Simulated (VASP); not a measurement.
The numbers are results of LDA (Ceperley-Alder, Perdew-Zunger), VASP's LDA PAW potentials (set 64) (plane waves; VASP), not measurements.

Input for VASP

**INCAR**
```
SYSTEM = Na2S
PREC = Accurate
ENCUT = 300
EDIFF = 1E-6
NELM = 100
ALGO = Normal
LREAL = .FALSE.
LASPH = .TRUE.
ISMEAR = -1
SIGMA = 0.02
LWAVE = .FALSE.
LCHARG = .FALSE.
ISIF = 2
```

**POSCAR**
```
Na2S
1
    0.0000000000     3.2700000000     3.2700000000
    3.2700000000     0.0000000000     3.2700000000
    3.2700000000     3.2700000000     0.0000000000
Na S
2 1
Direct
  0.2500000000   0.2500000000   0.2500000000
  0.7500000000   0.7500000000   0.7500000000
  0.0000000000   0.0000000000   0.0000000000
```

### KPOINTS
```
Automatic mesh
0
Gamma
3 3 3
0 0 0
```

POTCAR, in this order: Na_pv S (LDA.64 set). Program: vasp_std.

Output

**OSZICAR**
```
       N       E                     dE             d eps       ncg     rms          rms(c)
DAV:   1     0.110750225134E+03    0.11075E+03   -0.83744E+03   120   0.104E+03
DAV:   2    -0.446558433478E+01   -0.11522E+03   -0.11374E+03   130   0.282E+02
DAV:   3    -0.116251182947E+02   -0.71595E+01   -0.71377E+01   148   0.790E+01
DAV:   4    -0.117057944134E+02   -0.80676E-01   -0.80665E-01   124   0.949E+00
DAV:   5    -0.117075940242E+02   -0.17996E-02   -0.17996E-02   148   0.129E+00    0.364E+00
DAV:   6    -0.109244556300E+02    0.78314E+00   -0.17516E+00   112   0.680E+00    0.283E+00
DAV:   7    -0.108545908183E+02    0.69865E-01   -0.18130E-01   140   0.221E+00    0.179E+00
DAV:   8    -0.108444222148E+02    0.10169E-01   -0.16279E-02   124   0.119E+00    0.598E-01
DAV:   9    -0.108442823688E+02    0.13985E-03   -0.34847E-04   136   0.165E-01    0.442E-01
DAV:  10    -0.108446876337E+02   -0.40526E-03   -0.17145E-03   112   0.316E-01    0.225E-01
DAV:  11    -0.108446377895E+02    0.49844E-04   -0.13590E-04   112   0.109E-01    0.847E-02
DAV:  12    -0.108446353664E+02    0.24230E-05   -0.22409E-05   126   0.490E-02    0.732E-03
DAV:  13    -0.108446347139E+02    0.65252E-06   -0.11262E-06    80   0.111E-02
   1 F= -.10844635E+02 E0= -.10844635E+02  d E =-.430938E-10
```

OUTCAR:
```
------------------------ aborting loop because EDIFF is reached ----------------------------------------
  FORCE on cell =-STRESS in cart. coord.  units (eV):
  Direction    XX          YY          ZZ          XY          YZ          ZX
  --------------------------------------------------------------------------------------
  Total       -0.9212197     -0.9212197     -0.9212197     -0.0000000     -0.0000000      0.0000000
  in kB      -21.1057388    -21.1057388    -21.1057388     -0.0000000     -0.0000000      0.0000000
  external PRESSURE =     -21.1057388 kB  Pullay stress =       0.0000000 kB
  volume of cell :       69.93
      direct lattice vectors                 reciprocal lattice vectors
     0.000000000  3.270000000  3.270000000    -0.152905199  0.152905199  0.152905199
     3.270000000  0.000000000  3.270000000     0.152905199 -0.152905199  0.152905199
     3.270000000  3.270000000  0.000000000     0.152905199  0.152905199 -0.152905199
 POSITION                                       TOTAL-FORCE (eV/Angst)
 -----------------------------------------------------------------------------------
      1.63500      1.63500      1.63500        -0.000000      0.000000     -0.000000
      4.90500      4.90500      4.90500         0.000000     -0.000000      0.000000
      0.00000      0.00000      0.00000         0.000000     -0.000000      0.000000
 -----------------------------------------------------------------------------------
    total drift:                                0.000000      0.000000      0.000000
  FREE ENERGIE OF THE ION-ELECTRON SYSTEM (eV)
  ---------------------------------------------------
  free  energy   TOTEN  =       -10.8446347139 eV

  energy  without entropy=      -10.8446347139  energy(sigma->0) =      -10.84463471
```
(Selected blocks of OUTCAR.)

File OUTCAR:
```
 val. band max:       -0.0107166220   @ k =   0.0000   0.0000   0.0000

 cond. band min:       2.2184578017   @ k =   0.0000   0.0000   0.0000


 Fermi energy:         0.4213569759

 k-point     1 :       0.0000    0.0000    0.0000
  band No.  band energies     occupation
      1     -22.2434      2.00000
      2     -22.2434      2.00000
      3     -22.2434      2.00000
      4     -22.1870      2.00000
      5     -22.1870      2.00000
      6     -22.1870      2.00000
      7     -10.1024      2.00000
      8      -0.0107      2.00000
      9      -0.0107      2.00000
     10      -0.0107      2.00000
     11       2.2185      0.00000
     12       7.4984      0.00000
     13       7.4984      0.00000
     14       7.4984      0.00000

 k-point     2 :       0.3333    0.0000    0.0000
  band No.  band energies     occupation
      1     -22.2338      2.00000
      2     -22.2300      2.00000
      3     -22.2300      2.00000
      4     -22.2064      2.00000
      5     -22.2018      2.00000
      6     -22.2018      2.00000
      7      -9.9116      2.00000
      8      -1.4244      2.00000
      9      -0.1156      2.00000
     10      -0.1156      2.00000
     11       4.0966      0.00000
     12       6.5264      0.00000
     13       7.1732      0.00000
     14       7.1732      0.00000

 k-point     3 :       0.3333    0.3333    0.0000
  band No.  band energies     occupation
      1     -22.2522      2.00000
      2     -22.2522      2.00000
      3     -22.2499      2.00000
      4     -22.1906      2.00000
      5     -22.1814      2.00000
      6     -22.1814      2.00000
      7      -9.8508      2.00000
      8      -1.3298      2.00000
      9      -0.3801      2.00000
     10      -0.3801      2.00000
     11       3.9506      0.00000
     12       6.0831      0.00000
     13       7.0194      0.00000
     14       8.7642      0.00000

 k-point     4 :      -0.3333    0.3333    0.0000
  band No.  band energies     occupation
...
```

At this cut-off the stress carries a Pulay error, which pulls relaxed volumes low.

The structure is a typed Na2S crystal. The cell was not relaxed at this level. The k-mesh is coarse (spacing up to 0.55 per Å, 2π included), so the numbers may not be converged in it. The run is one of a series of settings (KPOINTS 3×3×3 Γ-centred mesh against the base run), some of them coarse on purpose.
